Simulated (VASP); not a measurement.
A 71-atom supercell of GaN (wurtzite) holds Si on the Ga site with a neighbouring N vacancy in charge state +1. It is relaxed twice, with the total moment held at 1 and at 3 μB. All values below come from PBE GGA, VASP's PBE PAW potentials (set 64) (plane waves; VASP). Settings: PREC = Normal, LREAL = Auto, ISYM = 0, NELECT = 283.0, EDIFF = 1E-5, 400 eV cut-off, 1×1×1 Γ-centred mesh, Gaussian smearing of 0.050 eV, potentials Ga N Si.

The cell is charged, with a uniform compensating background. The supercell is sampled at Γ alone, which is coarse: total energies, pressure and levels can be off, energies of defects by several tenths of an eV.

**Question.** Which spin state lies lower, and by how much?

**Answer.** The state with 1 μB lies lower, by 2.30 eV.

The cell is a supercell with a defect, built from GaN (wurtzite).
